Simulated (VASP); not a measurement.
# AgF (zincblende): a r²SCAN single-point calculation in VASP

INCAR

```
ISMEAR = -1
METAGGA = R2SCAN
NSW = 0
LWAVE = .FALSE.
ENCUT = 520
LCHARG = .TRUE.
ISIF = 2
LELF = .TRUE.
PREC = Accurate
IBRION = -1
LASPH = .TRUE.
NELM = 120
LREAL = .FALSE.
ALGO = Normal
NBANDS = 16
EDIFF = 1E-7
SIGMA = 0.02
```

KPOINTS

```
KPOINTS created by Atomic Simulation Environment
0
Gamma
8 8 8
0 0 0
```

KPOINTS_OPT

```
special points
6
Reciprocal
0.0000000000 0.0000000000 0.0000000000 1
-0.5000000000 -0.5000000000 0.0000000000 1
-0.3750000000 -0.3750000000 0.2500000000 1
-0.3750000000 0.0000000000 0.3750000000 1
0.0000000000 0.0000000000 0.5000000000 1
-0.5000000000 -0.2500000000 0.2500000000 1
```

POSCAR

```
Ag F
 1.0000000000000000
    -0.0000000000000000    2.6741814775763322    2.6741814775763322
     2.6741814775763322    0.0000000000000000    2.6741814775763322
     2.6741814775763322    2.6741814775763322    0.0000000000000000
 Ag  F
   1   1
Cartesian
 -0.0000000000000000  0.0000000000000000 -0.0000000000000000
  1.3370907387881659  1.3370907387881659  1.3370907387881659
```

VASP ran with the recommended PBE PAW datasets (18 valence electrons in the cell).

Command

```
mpirun -np 1 vasp_std
```

OSZICAR

```
N       E                     dE             d eps       ncg     rms          rms(c)
DAV:   1     0.801073335834E+02    0.80107E+02   -0.94067E+03   928   0.106E+03
DAV:   2    -0.297730349150E+02   -0.10988E+03   -0.10135E+03  1072   0.255E+02
DAV:   3    -0.328403086927E+02   -0.30673E+01   -0.30618E+01  1144   0.448E+01
DAV:   4    -0.328539305032E+02   -0.13622E-01   -0.13621E-01  1152   0.310E+00
DAV:   5    -0.328540813434E+02   -0.15084E-03   -0.15084E-03  1200   0.337E-01    0.554E+00
DAV:   6    -0.265192388949E+02    0.63348E+01   -0.36210E+00  1104   0.226E+01    0.633E+00
DAV:   7    -0.264537637001E+02    0.65475E-01   -0.42090E-01  1048   0.597E+00    0.326E+00
DAV:   8    -0.264480999097E+02    0.56638E-02   -0.45883E-02  1072   0.325E+00    0.109E+00
DAV:   9    -0.264483164733E+02   -0.21656E-03   -0.21400E-02  1016   0.143E+00    0.428E-01
DAV:  10    -0.264475487999E+02    0.76767E-03   -0.39638E-03  1016   0.701E-01    0.125E-01
DAV:  11    -0.264477415973E+02   -0.19280E-03   -0.17223E-03  1048   0.487E-01    0.122E-01
DAV:  12    -0.264475536895E+02    0.18791E-03   -0.56525E-04  1024   0.232E-01    0.228E-02
DAV:  13    -0.264475516343E+02    0.20552E-05   -0.15006E-05  1056   0.378E-02    0.102E-02
DAV:  14    -0.264475498058E+02    0.18285E-05   -0.35754E-06  1152   0.199E-02    0.208E-03
DAV:  15    -0.264475495659E+02    0.23992E-06   -0.37903E-07  1064   0.624E-03    0.906E-04
DAV:  16    -0.264475495202E+02    0.45698E-07   -0.38629E-09   568   0.621E-04
   1 F= -.26447550E+02 E0= -.26447549E+02  d E =-.934944E-06
       N       E                     dE             ncg
DAV:   1     0.104976287634E+04   -0.28855E+04      192
DAV:   2     0.409285953659E+03   -0.64048E+03      224
DAV:   3     0.391565052720E+03   -0.17721E+02      232
DAV:   4     0.391481900410E+03   -0.83152E-01      224
DAV:   5     0.391481077531E+03   -0.82288E-03      256
DAV:   6     0.391481063834E+03   -0.13696E-04      232
DAV:   7     0.391481063512E+03   -0.32194E-06      248
DAV:   8     0.391481063507E+03   -0.59711E-08      200
```

From OUTCAR

```
k-points           NKPTS =     29   k-points in BZ     NKDIM =     29   number of bands    NBANDS=     16

   NELECT =      18.0000    total number of electrons

   dimension x,y,z NGX =    28 NGY =   28 NGZ =   28
   dimension x,y,z NGXF=    56 NGYF=   56 NGZF=   56

  energy-cutoff  :      520.00
  volume of cell :       38.25
      direct lattice vectors                 reciprocal lattice vectors
     0.000000000  2.674181478  2.674181478    -0.186973100  0.186973100  0.186973100
     2.674181478  0.000000000  2.674181478     0.186973100 -0.186973100  0.186973100
     2.674181478  2.674181478  0.000000000     0.186973100  0.186973100 -0.186973100

 k-points in reciprocal lattice and weights: KPOINTS created by Atomic Simulation Env
   0.00000000  0.00000000  0.00000000       0.002
   0.12500000  0.00000000  0.00000000       0.016
   0.25000000  0.00000000  0.00000000       0.016
   0.37500000  0.00000000  0.00000000       0.016
   0.50000000  0.00000000  0.00000000       0.008
   0.12500000  0.12500000  0.00000000       0.012
   0.25000000  0.12500000  0.00000000       0.047
   0.37500000  0.12500000  0.00000000       0.047
   ...

 E-fermi :   1.1058

 k-point     1 :       0.0000    0.0000    0.0000
  band No.  band energies     occupation
      1     -22.3345      2.00000
      2      -3.5642      2.00000
      3      -3.5642      2.00000
      4      -3.5642      2.00000
      5      -0.4392      2.00000
      6      -0.4392      2.00000
      7       0.9161      1.99985
      8       0.9161      1.99985
      9       0.9161      1.99985
     10       1.2543      0.00119
     11      14.6647      0.00000
     12      14.6647      0.00000
     13      14.6647      0.00000
     14      18.2878      0.00000
     15      19.1784      0.00000
     16      19.1784      0.00000

 k-point     2 :       0.1250    0.0000    0.0000
  band No.  band energies     occupation
      1     -22.3274      2.00000
      2      -3.6037      2.00000
      3      -3.5339      2.00000
      4      -3.5339      2.00000
      5      -0.4494      2.00000
      6      -0.4494      2.00000
      7       0.6793      2.00000
      8       0.8852      1.99997
      9       0.8852      1.99997
     10       1.7424      0.00000
     11      13.0719      0.00000
     12      14.6674      0.00000
     13      14.6674      0.00000
     14      17.6075      0.00000
     15      18.9360      0.00000
     16      18.9360      0.00000

 k-point     3 :       0.2500    0.0000    0.0000
  band No.  band energies     occupation
      1     -22.3086      2.00000
      2      -3.6374      2.00000
      3      -3.4638      2.00000
      4      -3.4637      2.00000
      5      -0.4467      2.00000
      6      -0.4467      2.00000
      7       0.2314      2.00000
      8       0.7860      2.00000
      9       0.7860      2.00000
     10       2.8776      0.00000
     11      10.6125      0.00000
     12      14.5768      0.00000
     13      14.5768      0.00000
     14      16.7204      0.00000
     15      18.7111      0.00000
     16      18.7111      0.00000

 k-point     4 :       0.3750    0.0000    0.0000
  band No.  band energies     occupation
      1     -22.2897      2.00000
      2      -3.5876      2.00000
      3      -3.3992      2.00000
      4      -3.3991      2.00000
      5      -0.3923      2.00000
      6      -0.3923      2.00000
      7      -0.2376      2.00000
      8       0.6403      2.00000
      9       0.6403      2.00000
     10       4.4199      0.00000
     11       8.3643      0.00000
     12      14.3699      0.00000
     13      14.3699      0.00000
     14      16.1631      0.00000
     15      18.8353      0.00000
     16      18.8353      0.00000

 k-point     5 :       0.5000    0.0000    0.0000
  band No.  band energies     occupation
      1     -22.2824      2.00000
      2      -3.5396      2.00000
      3      -3.3744      2.00000
      4      -3.3744      2.00000
      5      -0.4488      2.00000
      6      -0.3466      2.00000
      7      -0.3465      2.00000
      8       0.5584      2.00000
      9       0.5585      2.00000
     10       5.8598      0.00000
     11       6.7217      0.00000
     12      14.2607      0.00000
     13      14.2607      0.00000
     14      15.9656      0.00000
     15      18.9622      0.00000
     16      18.9622      0.00000

 k-point     6 :       0.1250    0.1250    0.0000
  band No.  band energies     occupation
      1     -22.3248      2.00000
      2      -3.6434      2.00000
      3      -3.5084      2.00000
      4      -3.5084      2.00000
      5      -0.5033      2.00000
      6      -0.4107      2.00000
      7       0.7252      2.00000
      8       0.8325      2.00000
      9       0.8325      2.00000
     10       1.8638      0.00000
     11      13.5879      0.00000
     12      14.1303      0.00000
     13      14.1303      0.00000
     14      16.3737      0.00000
     15      20.2827      0.00000
     16      20.2827      0.00000

 k-point     7 :       0.2500    0.1250    0.0000
  band No.  band energies     occupation
      1     -22.3096      2.00000
      2      -3.6839      2.00000
      3      -3.4484      2.00000
      4      -3.4368      2.00000
      5      -0.5460      2.00000
      6      -0.3858      2.00000
      7       0.4063      2.00000
      8       0.7234      2.00000
      9       0.7620      2.00000
     10       2.7415      0.00000
     11      11.5787      0.00000
     12      13.8331      0.00000
     13      13.9769      0.00000
     14      15.9468      0.00000
     15      19.3520      0.00000
     16      20.5111      0.00000

 k-point     8 :       0.3750    0.1250    0.0000
  band No.  band energies     occupation
      1     -22.2909      2.00000
      2      -3.6309      2.00000
      3      -3.3938      2.00000
      4      -3.3657      2.00000
      5      -0.5097      2.00000
      6      -0.3477      2.00000
      7      -0.0793      2.00000
      8       0.5852      2.00000
      9       0.6325      2.00000
     10       4.1483      0.00000
     11       9.3100      0.00000
     12      13.3523      0.00000
     13      13.7537      0.00000
     14      16.3028      0.00000
     15      18.9844      0.00000
     16      20.1202      0.00000

 k-point     9 :       0.5000    0.1250    0.0000
  band No.  band energies     occupation
      1     -22.2794      2.00000
      2      -3.5301      2.00000
      3      -3.3733      2.00000
      4      -3.3362      2.00000
      5      -0.4508      2.00000
      6      -0.3658      2.00000
      7      -0.3405      2.00000
      8       0.4732      2.00000
      9       0.5220      2.00000
     10       5.8027      0.00000
     11       7.3264      0.00000
     12      12.8205      0.00000
     13      13.9024      0.00000
     14      16.4092      0.00000
     15      19.1716      0.00000
     16      19.6954      0.00000

 k-point    10 :      -0.3750    0.1250    0.0000
  band No.  band energies     occupation
      1     -22.2820      2.00000
      2      -3.5251      2.00000
      3      -3.3914      2.00000
      4      -3.3602      2.00000
      5      -0.4225      2.00000
      6      -0.3995      2.00000
      7      -0.2793      2.00000
      8       0.4147      2.00000
      9       0.6190      2.00000
     10       5.2697      0.00000
     11       7.9368      0.00000
     12      12.5140      0.00000
     13      14.3377      0.00000
     14      16.7096      0.00000
     15      18.9528      0.00000
     16      19.4137      0.00000

 k-point    11 :      -0.2500    0.1250    0.0000
  band No.  band energies     occupation
      1     -22.2972      2.00000
      2      -3.6142      2.00000
      3      -3.4252      2.00000
      4      -3.4200      2.00000
      5      -0.4984      2.00000
      6      -0.3789      2.00000
      7       0.0800      2.00000
      8       0.5178      2.00000
      9       0.7719      2.00000
     10       3.6638      0.00000
     11      10.0420      0.00000
     12      12.5176      0.00000
     13      14.9969      0.00000
     14      17.2220      0.00000
     15      17.9706      0.00000
     16      19.7201      0.00000

 k-point    12 :      -0.1250    0.1250    0.0000
  band No.  band energies     occupation
      1     -22.3158      2.00000
      2      -3.6404      2.00000
      3      -3.4978      2.00000
      4      -3.4759      2.00000
      5      -0.4973      2.00000
      6      -0.4185      2.00000
      7       0.5023      2.00000
      8       0.6970      2.00000
      9       0.8697      1.99999
     10       2.4054      0.00000
     11      12.0867      0.00000
     12      13.1570      0.00000
     13      15.2280      0.00000
     14      17.5430      0.00000
     15      17.7878      0.00000
     16      19.6102      0.00000

 ...

  Total       -0.0061666     -0.0061666     -0.0061666     -0.0000000     -0.0000000      0.0000000
  in kB       -0.2583157     -0.2583157     -0.2583157     -0.0000000     -0.0000000      0.0000000
  external PRESSURE =      -0.2583157 kB  Pullay stress =       0.0000000 kB

 POSITION                                       TOTAL-FORCE (eV/Angst)
 -----------------------------------------------------------------------------------
      0.00000      0.00000      0.00000        -0.000000      0.000000      0.000000
      1.33709      1.33709      1.33709         0.000000     -0.000000     -0.000000
 -----------------------------------------------------------------------------------
    total drift:                                0.000002      0.000002      0.000002

  FREE ENERGIE OF THE ION-ELECTRON SYSTEM (eV)
  ---------------------------------------------------
  free  energy   TOTEN  =       -26.4475495202 eV

  energy  without entropy=      -26.4475485852  energy(sigma->0) =      -26.44754905
```

| Property | Result |
| --- | --- |
| gap between bands v and c | 0.34 eV |
| least direct gap | 0.34 eV |
| pressure | 0.0 GPa |

Band v is the last that the valence electrons fill when counted band by band, and c is the next.

The run took about 54 s on one core of a shared host (Intel Xeon Platinum 8488C) and held 0.18 GiB at most.
